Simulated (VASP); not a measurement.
Wanted: the native input for a VASP 6.6.1 run.

```
Task                   : single point
Functional             : PBE
Potentials or basis    : VASP PAW PBE potentials, release 64 (Mg, O, Hg)
Cutoff                 : 520 eV
k mesh                 : 8 × 8 × 6
Occupations            : fermi-dirac, width 0.02 eV
Spin                   : no spin polarisation
Dipole correction      : no
Further INCAR settings : ALGO = Fast; EDIFF = 1e-06; NBANDS = 21
```

The structure of MgHgO2 lies in POSCAR:

```
MgHgO2
1.0
    3.3878496587     -0.0193107431      0.0000000000
   -0.0193107431      3.3878496587      0.0000000000
    0.0000000000      0.0000000000      5.0394972539
Mg O Hg
1 2 1
Direct
    0.0000000000      0.0000000000      0.0000000000
    0.0000000000      0.5000000000      0.2023172446
    0.5000000000      0.0000000000      0.7976827554
    0.5000000000      0.5000000000      0.5000000000
```

The cell was built by a generator and needn't be a form met in nature.

The cell isn't the ideal one: shear_xy strain -1.1%.

The input as run:

INCAR

```
SYSTEM = MgHgO2
PREC = Accurate
ENCUT = 520
EDIFF = 1E-6
ISMEAR = -1
SIGMA = 0.02
LREAL = .FALSE.
LASPH = .TRUE.
NELM = 100
ALGO = Fast
ISIF = 2
LWAVE = .FALSE.
LCHARG = .TRUE.
GGA = PE
LELF = .TRUE.
LVHAR = .TRUE.
NBANDS = 21
```

KPOINTS

```
Automatic mesh
0
G
  8 8 6
  0 0 0
```

Potentials or basis: VASP PAW PBE potentials, release 64 (Mg, O, Hg).

Run with:

```bash
$ cat potpaw_PBE.64/Mg/POTCAR potpaw_PBE.64/O/POTCAR potpaw_PBE.64/Hg/POTCAR > POTCAR
$ mpirun -np 1 vasp_std > vasp.out
```

It gave:

- Pressure: 4.3 GPa
- Largest force: 0.174 eV/Å
- Band gap on the k mesh: none (metal or under the smearing width)

Wall time 49 s on 1 thread of Intel(R) Xeon(R) 6975P-C (Granite Rapids) (shared host), peak memory 0.25 GiB.
